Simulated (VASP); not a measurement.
# V15In in VASP: single point with PBE+D3(BJ)

Aim: the single point of V15In with PBE+D3(BJ).

Everything below comes from runs of VASP 6.6.1. Logs are shortened: lines on timing, memory, paths and dates and some standing lists are left out, and cuts for length are marked.

## Step 1: The cell of the first run

The cell holds a slab with vacuum, 16 atoms: a = 5.231 Å, b = 5.231 Å, c = 23.706 Å, α = 90.00°, β = 90.00°, γ = 70.53°.

## Step 2: Single point, PBE+D3(BJ)

The input, INCAR:

```
ALGO = Normal ; DIPOL = 0.5 0.5 0.491
EDIFF = 1E-6 ; ENCUT = 520
GGA = PE ; IDIPOL = 3
ISIF = 2 ; ISMEAR = -1
IVDW = 12 ; KPAR = 4
LASPH = True ; LCHARG = False
LDIPOL = True ; LREAL = Auto
LWAVE = False ; NBANDS = 118
NELM = 100 ; PREC = Accurate
SIGMA = 0.05
```

The input, KPOINTS:

```
k-points
0
Gamma
  12 12 1
```

The input, POSCAR:

```
V15In
1.0
    5.2307934389      0.0000000000      0.0000000000
    1.7435978130      4.9316393488      0.0000000000
    0.0000000000      0.0000000000     23.7063874376
V In
15 1
Direct
    0.0000000000      0.0000000000      0.3585531546
    0.0000000000      0.5000000000      0.3585531546
    0.5000000000      0.0000000000      0.3585531546
    0.5000000000      0.5000000000      0.3585531546
    0.2500000000      0.2500000000      0.4486327791
    0.2500000000      0.7500000000      0.4486327791
    0.7500000000      0.2500000000      0.4486327791
    0.7500000000      0.7500000000      0.4486327791
    0.0035994782      0.0035994782      0.5328118098
    0.0027843672      0.4972156328      0.5351760568
    0.4972156328      0.0027843672      0.5351760568
    0.4964005218      0.4964005218      0.5328118098
    0.2500000000      0.2500000000      0.6212177064
    0.2500000000      0.7500000000      0.6111640013
    0.7500000000      0.2500000000      0.6111640013
    0.7500000000      0.7500000000      0.6469323602
```

Potentials or basis: VASP PAW PBE potentials, release 64 (V_sv, In_d).

Started as:

```
cat potpaw_PBE.64/V_sv/POTCAR potpaw_PBE.64/In_d/POTCAR > POTCAR
mpirun -np 4 vasp_std > vasp.out
```

OUTCAR:

```text
EDIFF = 1E-6
   ENCUT = 520
   GGA = PE
   ISIF = 2
   ISMEAR = -1
   IVDW = 12
   LASPH = True
   LREAL = Auto
   NELM = 100
   PREC = Accurate
 IVDW          = 12

 ion  position               nearest neighbor table
   1  0.000  0.000  0.359-   6 2.62   7 2.62   2 2.62   2 2.62   3 2.62   3 2.62
   2  0.000  0.500  0.359-   5 2.62   8 2.62   1 2.62   1 2.62   4 2.62   4 2.62
   3  0.500  0.000  0.359-   5 2.62   8 2.62   4 2.62   4 2.62   1 2.62   1 2.62
   4  0.500  0.500  0.359-   6 2.62   7 2.62   3 2.62   3 2.62   2 2.62   2 2.62
   5  0.250  0.250  0.449-  10 2.54  11 2.54   2 2.62   3 2.62   6 2.62   6 2.62   7 2.62   7 2.62
                             9 2.90  12 2.90
   6  0.250  0.750  0.449-   9 2.50  12 2.50   1 2.62   4 2.62   5 2.62   5 2.62   8 2.62   8 2.62

   7  0.750  0.250  0.449-   9 2.50  12 2.50   1 2.62   4 2.62   8 2.62   8 2.62   5 2.62   5 2.62
[... 17 lines left out ...]
  16  0.750  0.750  0.647-  15 2.75  15 2.75  14 2.75  14 2.75  10 3.06  11 3.06  13 3.08  13 3.08
                             9 3.47  12 3.47

  LATTYP: Found a base centered orthorhombic cell.
 ALAT       =     6.0400000000
 B/A-ratio  =     1.4142135624
 C/A-ratio  =     3.9248985824

  Lattice vectors:

 A1 = (  -1.7435978130,  -4.9316393488,   0.0000000000)
 A2 = (   5.2307934389,   0.0000000000,   0.0000000000)
 A3 = (   0.0000000000,   0.0000000000,  23.7063874376)

Analysis of symmetry for initial positions (statically):
=====================================================================
 Subroutine PRICEL returns:
 Original cell was already a primitive cell.

 Routine SETGRP: Setting up the symmetry group for a
 base centered orthorhombic supercell.

 Subroutine GETGRP returns: Found  4 space group operations
 (whereof  2 operations were pure point group operations)
 out of a pool of  8 trial point group operations.

The static configuration has the point symmetry C_1h.
 The point group associated with its full space group is C_2v.

Analysis of symmetry for dynamics (positions and initial velocities):
=====================================================================
 Subroutine PRICEL returns:
 Original cell was already a primitive cell.

 Routine SETGRP: Setting up the symmetry group for a
 base centered orthorhombic supercell.

 Subroutine GETGRP returns: Found  4 space group operations
 (whereof  2 operations were pure point group operations)
 out of a pool of  8 trial point group operations.

The dynamic configuration has the point symmetry C_1h.
 The point group associated with its full space group is C_2v.

 Subroutine INISYM returns: Found  4 space group operations
 (whereof  2 operations are pure point group operations),
 and found     1 'primitive' translations

----------------------------------------------------------------------------------------

                                     Primitive cell

  volume of cell :     611.5391

  direct lattice vectors                    reciprocal lattice vectors
     5.230793439  0.000000000  0.000000000     0.191175586 -0.067590777  0.000000000
     1.743597813  4.931639349  0.000000000     0.000000000  0.202772330  0.000000000
     0.000000000  0.000000000 23.706387438     0.000000000  0.000000000  0.042182724

  length of vectors
     5.230793439  5.230793439 23.706387438     0.202772330  0.202772330  0.042182724

  position of ions in fractional coordinates (direct lattice)
     0.000000000  0.000000000  0.358553155
     0.000000000  0.500000000  0.358553155
     0.500000000  0.000000000  0.358553155
     0.500000000  0.500000000  0.358553155
     0.250000000  0.250000000  0.448632779
     0.250000000  0.750000000  0.448632779
[... 8 lines left out ...]
     0.750000000  0.250000000  0.611164001
     0.750000000  0.750000000  0.646932360

  ion indices of the primitive-cell ions
   primitive index   ion index
                 1           1
                 2           2
                 3           3
                 4           4
                 5           5
                 6           6
[... 8 lines left out ...]
                15          15
                16          16

----------------------------------------------------------------------------------------

 KPOINTS: k-points

Automatic generation of k-mesh.
 Grid dimensions read from file:
 generate k-points for:   12   12    1

 Generating k-lattice:

  Cartesian coordinates                     Fractional coordinates (reciprocal lattice)
     0.015931299 -0.005632565  0.000000000     0.083333333  0.000000000  0.000000000
     0.000000000  0.016897694  0.000000000     0.000000000  0.083333333  0.000000000
     0.000000000  0.000000000  0.042182724     0.000000000  0.000000000  1.000000000

  Length of vectors
     0.016897694  0.016897694  0.042182724

  Shift w.r.t. Gamma in fractional coordinates (k-lattice)
     0.000000000  0.000000000  0.000000000

 Subroutine IBZKPT returns following result:
 ===========================================

 Found     43 irreducible k-points:

 Following reciprocal coordinates:
            Coordinates               Weight
  0.000000  0.000000  0.000000      1.000000
  0.083333  0.000000  0.000000      4.000000
  0.166667  0.000000  0.000000      4.000000
  0.250000  0.000000  0.000000      4.000000
  0.333333  0.000000  0.000000      4.000000
  0.416667  0.000000  0.000000      4.000000
[... 16 lines left out ...]
  0.500000  0.166667  0.000000      4.000000
 -0.416667  0.166667  0.000000      4.000000
 [... further k-points ...]
   k-points           NKPTS =     43   k-points in BZ     NKDIM =     43   number of bands    NBANDS=    118
   number of dos      NEDOS =    301   number of ions     NIONS =     16
   total plane-waves  NPLWV = 288000
   dimension x,y,z NGX =    40 NGY =   40 NGZ =  180
   dimension x,y,z NGXF=    80 NGYF=   80 NGZF=  360
   ions per type =              15   1
   NGX,Y,Z   is equivalent  to a cutoff of  12.71, 12.71, 12.62 a.u.
   NGXF,Y,Z  is equivalent  to a cutoff of  25.43, 25.43, 25.25 a.u.
 SYSTEM =  unknown system
   PREC   = accura    normal or accurate (medium, high low for compatibility)
   ISTART =      0    job   : 0-new  1-cont  2-samecut
   ICHARG =      2    charge: 1-file 2-atom 10-const
   ISPIN  =      1    spin polarized calculation?
   LNONCOLLINEAR =      F non collinear calculations
   LSORBIT =      F    spin-orbit coupling
   LASPH  =      T    aspherical Exc in radial PAW
   ENCUT  =  520.0 eV  38.22 Ry    6.18 a.u.   9.73  9.73 44.08*2*pi/ulx,y,z
   NELM   =    100;   NELMIN=  2; NELMDL= -5     # of ELM steps
   EDIFF  = 0.1E-05   stopping-criterion for ELM
   LREAL  =      T    real-space projection
   EDIFFG = 0.1E-04   stopping-criterion for IOM
   NSW    =      0    number of steps for IOM
   IBRION =     -1    ionic relax: 0-MD 1-quasi-New 2-CG
   NFREE  =      0    steps in history (QN), initial steepest desc. (CG)
   ISIF   =      2    stress and relaxation
   ISYM   =      2    0-nonsym 1-usesym 2-fastsym
   POTIM  = 0.5000    time-step for ionic-motion
   TEBEG  =    0.0;   TEEND  =   0.0 temperature during run
   PSTRESS=    0.0 pullay stress
   NELECT =     208.0000    total number of electrons
   NUPDOWN=      -1.0000    fix difference up-down
   EMIN   =  10.00;   EMAX   =-10.00  energy-range for DOS
   EFERMI =   0.00;   METHOD = LEGACY
   ISMEAR =    -1;   SIGMA  =   0.05  broadening in eV -4-tet -1-fermi 0-gaus
   EFERMI_NEDOS =   21; number of points for ismear=-14 and -15
   IALGO  =     38    algorithm
   IMIX   =      4    mixing-type and parameters
     AMIX     =   0.40;   BMIX     =  1.00
     AMIX_MAG =   1.60;   BMIX_MAG =  1.00
  volume/ion in A,a.u.               =      38.22       257.93
  Fermi-wavevector in a.u.,A,eV,Ry     =   1.142759  2.159501 17.767812  1.305897
  Thomas-Fermi vector in A             =   2.279456
   LORBIT       =      0    0 simple, 1 ext, 2 COOP (PROOUT), +10 PAW based schemes
   GGA     = PE    functional components
   LHFCALC =     F    Hartree Fock is set to
   AEXX    =    0.0000 exact exchange contribution
   IVDW    =    12    specifies the selected vdW correction
   LEPSILON=     F    determine dielectric tensor
   LRPA    =     F    only Hartree local field effects (RPA)
 non-spin polarized calculation
  energy-cutoff  :      520.00
  volume of cell :      611.54
 maximum number of plane-waves:     16513
   NGX = 19   NGY = 19   NGZ = 89

 dipolmoment           0.000000      0.000000      0.345866 electrons x Angstroem

 number of electron     208.0000064 magnetization

 dipolmoment           0.000000      0.000000     -0.056932 electrons x Angstroem

 Free energy of the ion-electron system (eV)
  ---------------------------------------------------
  ext. energy  EPLUGINS =         0.00000000
  ---------------------------------------------------
  free energy    TOTEN  =      -130.42803534 eV

  energy without entropy =     -130.24061734  energy(sigma->0) =     -130.33432634

 E-fermi :   0.7419     XC(G=0):  -5.5157

 val. band max:        0.7412716648   @ k =   0.5000   0.5000   0.0000
 cond. band min:       0.7424286628   @ k =  -0.3333   0.3333   0.0000
 fundamental gap:      0.0011569980
 Fermi energy:         0.7418542816

 k-point     1 :       0.0000    0.0000    0.0000
  band No.  band energies     occupation
      1     -63.1432      2.00000
      2     -63.1044      2.00000
      3     -63.0471      2.00000
      4     -63.0292      2.00000
      5     -63.0019      2.00000
      6     -62.9815      2.00000
[... 2845 lines left out ...]
    115       1.9101      0.00000
    116       1.9761      0.00000

 [... further k-points ...]

 [bands above 116 left out]

------------------------ aborting loop because EDIFF is reached ----------------------------------------

 vacuum level on the upper side and lower side of the slab       (xc-potential included)        -0.323         0.084

 Edisp (eV)   -7.80472

 E8    (eV) :    -3.8031

  FORCE on cell =-STRESS in cart. coord.  units (eV):
  Direction    XX          YY          ZZ          XY          YZ          ZX
  --------------------------------------------------------------------------------------
  -------------------------------------------------------------------------------------
  Total     -13.88231   -14.73175    -6.28066     1.20129    -0.00000     0.00000
  in kB     -36.37041   -38.59586   -16.45477     3.14726    -0.00000     0.00000
  external pressure =      -30.47 kB  Pullay stress =        0.00 kB

 VOLUME and BASIS-vectors are now :
 -----------------------------------------------------------------------------
  energy-cutoff  :      520.00
  volume of cell :      611.54
      direct lattice vectors                 reciprocal lattice vectors
     5.230793439  0.000000000  0.000000000     0.191175586 -0.067590777  0.000000000
     1.743597813  4.931639349  0.000000000     0.000000000  0.202772330  0.000000000
     0.000000000  0.000000000 23.706387438     0.000000000  0.000000000  0.042182724

 POSITION                                       TOTAL-FORCE (eV/Angst)
 -----------------------------------------------------------------------------------
      0.00000      0.00000      8.50000        -0.001241     -0.000877      0.686013
      0.87180      2.46582      8.50000         0.026874     -0.038005      0.729296
      2.61540      0.00000      8.50000        -0.026874      0.038005      0.729296
      3.48720      2.46582      8.50000         0.001241      0.000877      0.686013
      1.74360      1.23291     10.63546        -0.000000     -0.000000     -0.873832
      2.61540      3.69873     10.63546         0.000000     -0.000000     -0.648783
[... 8 lines left out ...]
      4.35899      1.23291     14.48849        -0.000000      0.000000      0.001374
      5.23079      3.69873     15.33643        -0.000000      0.000000     -0.022287
 -----------------------------------------------------------------------------------
    total drift:                                0.000000      0.000000     -0.010756

  FREE ENERGIE OF THE ION-ELECTRON SYSTEM (eV)
  ---------------------------------------------------
  free  energy   TOTEN  =      -138.2327597883 eV

  energy  without entropy=     -138.0453417846  energy(sigma->0) =     -138.13905079

 vacuum level on the upper side and lower side of the slab         5.094         5.518
```

Wall time 31 min (4 MPI ranks of Intel Xeon 6975P-C (Granite Rapids), shared host); peak memory 1.8 GiB.

What came out:

* Free energy: -138.2328 eV
* Largest force: 0.874 eV/Å
* Band gap on the k mesh: zero (bands 104 and 105 overlap by 0.52 eV)
* Dispersion energy per atom: -0.488 eV

Forces on the atoms (eV/Å):
```
V   -0.001 -0.001  0.686
V    0.027 -0.038  0.729
V   -0.027  0.038  0.729
V    0.001  0.001  0.686
V    0.000  0.000 -0.874
V    0.000  0.000 -0.649
V    0.000  0.000 -0.649
V    0.000  0.000 -0.552
V    0.016  0.011 -0.006
V    0.023 -0.033 -0.051
V   -0.023  0.033 -0.051
V   -0.016 -0.011 -0.006
V    0.000  0.000  0.025
V    0.000  0.000  0.001
V    0.000  0.000  0.001
In   0.000  0.000 -0.022
```

Levels at points of the mesh, in eV from the Fermi level:
```tsv
k point	band 102	band 103	band 104	band 105	band 106	band 107
(0.00, 0.00, 0.00)	0.11	0.18	0.31	0.45	0.50	0.68
(0.50, 0.00, 0.00)	-0.35	-0.34	-0.32	-0.21	-0.07	0.11
(0.50, 0.50, 0.00)	0.00	0.10	0.11	0.13	0.19	0.24
```

Caveat: spin-orbit coupling is left out, which moves the levels of the heavy elements.
